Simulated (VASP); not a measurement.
# Li3TeCl (Pm-3m) in VASP: a series of runs

One crystal, Li3TeCl, is run at these levels: PBEsol; tasks: single point.

Everything below comes from runs of VASP 6.6.1. Logs are shortened: lines on timing, memory, paths and dates and some standing lists are left out, and cuts for length are marked.

## 1. Starting point

It takes space group Pm-3m (No. 221, cubic). Conventional cell: a = 5.137 Å, b = 5.137 Å, c = 5.137 Å, α = 90.00°, β = 90.00°, γ = 90.00°. Around Cl (site symmetry m-3m) lie 12 Li at 3.63 Å. Te (site symmetry m-3m) has 6 Li at 2.57 Å as nearest neighbours. Li (site symmetry 4/mmm) is surrounded by 2 Te at 2.57 Å.

The cell was built by a generator and needn't be a form met in nature.

## 2. Single point, PBEsol

The input, INCAR:

```
PREC = Accurate
ENCUT = 520
EDIFF = 1E-6
ISMEAR = 0
SIGMA = 0.01
LREAL = F
LASPH = T
NELM = 60
ALGO = Normal
ISIF = 2
LWAVE = F
LCHARG = F
GGA = PS
NBANDS = 19
```

The input, KPOINTS:

```
regular mesh
0
Gamma
  4 4 4
```

The input, POSCAR:

```
Li3TeCl
1.0
    5.1367031680      0.0000000000      0.0000000000
    0.0000000000      5.1367031680      0.0000000000
    0.0000000000      0.0000000000      5.1367031680
Cl Te Li
1 1 3
Direct
    0.0000000000      0.0000000000      0.0000000000
    0.5000000000      0.5000000000      0.5000000000
    0.5000000000      0.5000000000      0.0000000000
    0.5000000000      0.0000000000      0.5000000000
    0.0000000000      0.5000000000      0.5000000000
```

Potentials or basis: VASP PAW PBE potentials, release 64 (Cl, Te, Li_sv).

On the command line:

```console
$ cat potpaw_PBE.64/Cl/POTCAR potpaw_PBE.64/Te/POTCAR potpaw_PBE.64/Li_sv/POTCAR > POTCAR
$ mpirun -np 1 vasp_std > vasp.out
```

OUTCAR:

```text
PREC = Accurate
   ENCUT = 520
   EDIFF = 1E-6
   ISMEAR = 0
   LREAL = F
   LASPH = T
   NELM = 60
   ISIF = 2
   GGA = PS

 ion  position               nearest neighbor table
   1  0.000  0.000  0.000-
   2  0.500  0.500  0.500-   3 2.57   4 2.57   5 2.57   3 2.57   4 2.57   5 2.57
   3  0.500  0.500  0.000-   2 2.57   2 2.57
   4  0.500  0.000  0.500-   2 2.57   2 2.57
   5  0.000  0.500  0.500-   2 2.57   2 2.57

  LATTYP: Found a simple cubic cell.
 ALAT       =     5.1367031680

  Lattice vectors:

 A1 = (   5.1367031680,   0.0000000000,   0.0000000000)
 A2 = (   0.0000000000,   5.1367031680,   0.0000000000)
 A3 = (   0.0000000000,   0.0000000000,   5.1367031680)

Analysis of symmetry for initial positions (statically):
=====================================================================
 Subroutine PRICEL returns:
 Original cell was already a primitive cell.

 Routine SETGRP: Setting up the symmetry group for a
 simple cubic supercell.

 Subroutine GETGRP returns: Found 48 space group operations
 (whereof 48 operations were pure point group operations)
 out of a pool of 48 trial point group operations.

The static configuration has the point symmetry O_h .

Analysis of symmetry for dynamics (positions and initial velocities):
=====================================================================
 Subroutine PRICEL returns:
 Original cell was already a primitive cell.

 Routine SETGRP: Setting up the symmetry group for a
 simple cubic supercell.

 Subroutine GETGRP returns: Found 48 space group operations
 (whereof 48 operations were pure point group operations)
 out of a pool of 48 trial point group operations.

The dynamic configuration has the point symmetry O_h .

 Subroutine INISYM returns: Found 48 space group operations
 (whereof 48 operations are pure point group operations),
 and found     1 'primitive' translations

----------------------------------------------------------------------------------------

                                     Primitive cell

  volume of cell :     135.5356

  direct lattice vectors                    reciprocal lattice vectors
     5.136703168  0.000000000  0.000000000     0.194677397  0.000000000  0.000000000
     0.000000000  5.136703168  0.000000000     0.000000000  0.194677397  0.000000000
     0.000000000  0.000000000  5.136703168     0.000000000  0.000000000  0.194677397

  length of vectors
     5.136703168  5.136703168  5.136703168     0.194677397  0.194677397  0.194677397

  position of ions in fractional coordinates (direct lattice)
     0.000000000  0.000000000  0.000000000
     0.500000000  0.500000000  0.500000000
     0.500000000  0.500000000  0.000000000
     0.500000000  0.000000000  0.500000000
     0.000000000  0.500000000  0.500000000

  ion indices of the primitive-cell ions
   primitive index   ion index
                 1           1
                 2           2
                 3           3
                 4           4
                 5           5

----------------------------------------------------------------------------------------

 KPOINTS: regular mesh

Automatic generation of k-mesh.
 Grid dimensions read from file:
 generate k-points for:    4    4    4

 Generating k-lattice:

  Cartesian coordinates                     Fractional coordinates (reciprocal lattice)
     0.048669349  0.000000000  0.000000000     0.250000000  0.000000000  0.000000000
     0.000000000  0.048669349  0.000000000     0.000000000  0.250000000  0.000000000
     0.000000000  0.000000000  0.048669349     0.000000000  0.000000000  0.250000000

  Length of vectors
     0.048669349  0.048669349  0.048669349

  Shift w.r.t. Gamma in fractional coordinates (k-lattice)
     0.000000000  0.000000000  0.000000000

 Subroutine IBZKPT returns following result:
 ===========================================

 Found     10 irreducible k-points:

 Following reciprocal coordinates:
            Coordinates               Weight
  0.000000  0.000000  0.000000      1.000000
  0.250000  0.000000  0.000000      6.000000
  0.500000  0.000000  0.000000      3.000000
  0.250000  0.250000  0.000000     12.000000
  0.500000  0.250000  0.000000     12.000000
  0.500000  0.500000  0.000000      3.000000
  0.250000  0.250000  0.250000      8.000000
  0.500000  0.250000  0.250000     12.000000
  0.500000  0.500000  0.250000      6.000000
  0.500000  0.500000  0.500000      1.000000
   k-points           NKPTS =     10   k-points in BZ     NKDIM =     10   number of bands    NBANDS=     19
   number of dos      NEDOS =    301   number of ions     NIONS =      5
   total plane-waves  NPLWV =  64000
   dimension x,y,z NGX =    40 NGY =   40 NGZ =   40
   dimension x,y,z NGXF=    80 NGYF=   80 NGZF=   80
   ions per type =               1   1   3
   NGX,Y,Z   is equivalent  to a cutoff of  12.95, 12.95, 12.95 a.u.
   NGXF,Y,Z  is equivalent  to a cutoff of  25.89, 25.89, 25.89 a.u.
 SYSTEM =  unknown system
   PREC   = accura    normal or accurate (medium, high low for compatibility)
   ISTART =      0    job   : 0-new  1-cont  2-samecut
   ICHARG =      2    charge: 1-file 2-atom 10-const
   ISPIN  =      1    spin polarized calculation?
   LNONCOLLINEAR =      F non collinear calculations
   LSORBIT =      F    spin-orbit coupling
   LASPH  =      T    aspherical Exc in radial PAW
   ENCUT  =  520.0 eV  38.22 Ry    6.18 a.u.   9.55  9.55  9.55*2*pi/ulx,y,z
   NELM   =     60;   NELMIN=  2; NELMDL= -5     # of ELM steps
   EDIFF  = 0.1E-05   stopping-criterion for ELM
   LREAL  =      F    real-space projection
   EDIFFG = 0.1E-04   stopping-criterion for IOM
   NSW    =      0    number of steps for IOM
   IBRION =     -1    ionic relax: 0-MD 1-quasi-New 2-CG
   NFREE  =      0    steps in history (QN), initial steepest desc. (CG)
   ISIF   =      2    stress and relaxation
   ISYM   =      2    0-nonsym 1-usesym 2-fastsym
   POTIM  = 0.5000    time-step for ionic-motion
   TEBEG  =    0.0;   TEEND  =   0.0 temperature during run
   PSTRESS=    0.0 pullay stress
   NELECT =      22.0000    total number of electrons
   NUPDOWN=      -1.0000    fix difference up-down
   EMIN   =  10.00;   EMAX   =-10.00  energy-range for DOS
   EFERMI =   0.00;   METHOD = LEGACY
   ISMEAR =     0;   SIGMA  =   0.01  broadening in eV -4-tet -1-fermi 0-gaus
   EFERMI_NEDOS =   21; number of points for ismear=-14 and -15
   IALGO  =     38    algorithm
   IMIX   =      4    mixing-type and parameters
     AMIX     =   0.40;   BMIX     =  1.00
     AMIX_MAG =   1.60;   BMIX_MAG =  1.00
  volume/ion in A,a.u.               =      27.11       182.93
  Fermi-wavevector in a.u.,A,eV,Ry     =   0.893027  1.687576 10.850608  0.797497
  Thomas-Fermi vector in A             =   2.015052
   LORBIT       =      0    0 simple, 1 ext, 2 COOP (PROOUT), +10 PAW based schemes
   GGA     = PS    functional components
   LHFCALC =     F    Hartree Fock is set to
   AEXX    =    0.0000 exact exchange contribution
   IVDW    =     0    specifies the selected vdW correction
   LEPSILON=     F    determine dielectric tensor
   LRPA    =     F    only Hartree local field effects (RPA)
 non-spin polarized calculation
 Gauss-broadening in eV      SIGMA  =   0.01
  energy-cutoff  :      520.00
  volume of cell :      135.54
 maximum number of plane-waves:      3743
 NGX is ok and might be reduce to    40
   NGX = 19   NGY = 19   NGZ = 19

 number of electron      22.0000003 magnetization

 Free energy of the ion-electron system (eV)
  ---------------------------------------------------
  ext. energy  EPLUGINS =         0.00000000
  ---------------------------------------------------
  free energy    TOTEN  =       -16.29752885 eV

  energy without entropy =      -16.29752885  energy(sigma->0) =      -16.29752885

 E-fermi :  -0.2729     XC(G=0):  -7.1622

 val. band max:       -0.3357569875   @ k =   0.5000   0.5000   0.0000
 cond. band min:       3.0220621818   @ k =   0.0000   0.0000   0.0000
 fundamental gap:      3.3578191694
 Fermi energy:        -0.2728522798

 k-point     1 :       0.0000    0.0000    0.0000
  band No.  band energies     occupation
      1     -44.8219      2.00000
      2     -44.8188      2.00000
      3     -44.8188      2.00000
      4     -12.6480      2.00000
      5      -9.4083      2.00000
      6      -1.6696      2.00000
[... 11 lines left out ...]
     18       8.0765      0.00000
     19       8.0782      0.00000

 k-point     2 :       0.2500    0.0000    0.0000
  band No.  band energies     occupation
      1     -44.8214      2.00000
      2     -44.8191      2.00000
      3     -44.8187      2.00000
      4     -12.6410      2.00000
      5      -9.4259      2.00000
      6      -1.6460      2.00000
[... 11 lines left out ...]
     18       7.6785      0.00000
     19       7.6785      0.00000

 k-point     3 :       0.5000    0.0000    0.0000
  band No.  band energies     occupation
      1     -44.8207      2.00000
      2     -44.8197      2.00000
      3     -44.8185      2.00000
      4     -12.6338      2.00000
      5      -9.4435      2.00000
      6      -1.5290      2.00000
[... 11 lines left out ...]
     18       7.3451      0.00000
     19       7.3451      0.00000

 k-point     4 :       0.2500    0.2500    0.0000
  band No.  band energies     occupation
      1     -44.8210      2.00000
      2     -44.8192      2.00000
      3     -44.8189      2.00000
      4     -12.6348      2.00000
      5      -9.4381      2.00000
      6      -1.8571      2.00000
[... 99 lines left out ...]
     18       7.8045      0.00000
     19       8.4507      0.00000

 k-point     9 :       0.5000    0.5000    0.2500
  band No.  band energies     occupation
      1     -44.8198      2.00000
      2     -44.8198      2.00000
      3     -44.8197      2.00000
      4     -12.6184      2.00000
      5      -9.4673      2.00000
      6      -1.8216      2.00000
[... 11 lines left out ...]
     18       7.8288      0.00000
     19       8.2405      0.00000

 k-point    10 :       0.5000    0.5000    0.5000
  band No.  band energies     occupation
      1     -44.8198      2.00000
      2     -44.8198      2.00000
      3     -44.8198      2.00000
      4     -12.6134      2.00000
      5      -9.4773      2.00000
      6      -1.3521      2.00000
[... 11 lines left out ...]
     18       8.1960      0.00000
     19       8.1960      0.00000

------------------------ aborting loop because EDIFF is reached ----------------------------------------

  FORCE on cell =-STRESS in cart. coord.  units (eV):
  Direction    XX          YY          ZZ          XY          YZ          ZX
  --------------------------------------------------------------------------------------
  -------------------------------------------------------------------------------------
  Total        0.0051023      0.0051023      0.0051023     -0.0000000      0.0000000      0.0000000
  in kB        0.0603151      0.0603151      0.0603151     -0.0000000      0.0000000      0.0000000
  external PRESSURE =       0.0603151 kB  Pullay stress =       0.0000000 kB

 VOLUME and BASIS-vectors are now :
 -----------------------------------------------------------------------------
  energy-cutoff  :      520.00
  volume of cell :      135.54
      direct lattice vectors                 reciprocal lattice vectors
     5.136703168  0.000000000  0.000000000     0.194677397  0.000000000  0.000000000
     0.000000000  5.136703168  0.000000000     0.000000000  0.194677397  0.000000000
     0.000000000  0.000000000  5.136703168     0.000000000  0.000000000  0.194677397

 POSITION                                       TOTAL-FORCE (eV/Angst)
 -----------------------------------------------------------------------------------
      0.00000      0.00000      0.00000         0.000000      0.000000      0.000000
      2.56835      2.56835      2.56835         0.000000      0.000000      0.000000
      2.56835      2.56835      0.00000         0.000000      0.000000      0.000000
      2.56835      0.00000      2.56835         0.000000      0.000000      0.000000
      0.00000      2.56835      2.56835         0.000000      0.000000      0.000000
 -----------------------------------------------------------------------------------
    total drift:                                0.000000      0.000000     -0.000000

  FREE ENERGIE OF THE ION-ELECTRON SYSTEM (eV)
  ---------------------------------------------------
  free  energy   TOTEN  =       -16.2975288460 eV

  energy  without entropy=      -16.2975288460  energy(sigma->0) =      -16.29752885
```

Run time: 26 s. Hardware: 1 thread of Intel Xeon Platinum 8488C (Sapphire Rapids), shared host; peak memory 0.24 GiB.

What came out:

```
Free energy            : -16.2975 eV
Band gap on the k mesh : 3.36 eV, indirect (least direct gap 3.45 eV)
```

Caveat: the cutoff is under 1.25 times the usual one of these potentials, so pressure, stress and relaxed cells hold a basis-set (Pulay) error; the PAW data sets were made with another functional, which shifts forces and pressure a little; spin-orbit coupling is left out, which moves the levels of the heavy elements. As with any semilocal functional, this PBEsol gap is likely too small.

[end of part 1 of 2]
